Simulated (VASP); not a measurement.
VASP runs on YSi (space group Cmcm) share one base input (PBEsol GGA, plane waves, VASP's PBE PAW potentials (set 64)) and change the settings named in each case.

KPOINTS:
```
kpoints
0
gamma
  7 7 7
0 0 0
```

File POSCAR:
```
YSi
1.0
  2.1433000000  -5.2837750000   0.0000000000
  2.1433000000   5.2837750000   0.0000000000
  0.0000000000   0.0000000000   3.8336500000
Y Si
2 2
Cartesian
  2.1433000000   3.7976604435   0.9584125000
  2.1433000000  -3.7976604435   2.8752375000
  2.1433000000   0.7980613760   0.9584125000
  2.1433000000  -0.7980613760   2.8752375000
```

INCAR:
```
SIGMA = 0.1   # width (eV)
GGA = PS
PREC = Accurate
LWAVE = .False.
LMAXMIX = 4
EDIFF = 1E-7
ENCUT = 550   # plane-wave cut-off (eV)
NELM = 100
ISIF = 2
ALGO = Normal   # blocked Davidson
LREAL = .False.
LCHARG = .False.
LASPH = .True.   # aspherical one-centre terms
ISMEAR = 1
SYSTEM = YSi
```

POTCAR, in this order: Y_sv Si (PBE.64 set). Program: vasp_std.

```csv
change,electronic steps
base run,16
"NBANDS = 16, NEDOS = 601",16
"NBANDS = 17, NEDOS = 601",16
"NBANDS = 19, NEDOS = 601",16
"NBANDS = 23, NEDOS = 601",15
"NBANDS = 31, NEDOS = 601",15
"NBANDS = 47, NEDOS = 601",13
"NBANDS = 79, NEDOS = 601",13
"NBANDS = 143, NEDOS = 601",13
```

The structure comes from a computed database's YSi entry (Cmcm); how it stands against other phases isn't given here. The cell was not relaxed at this level.
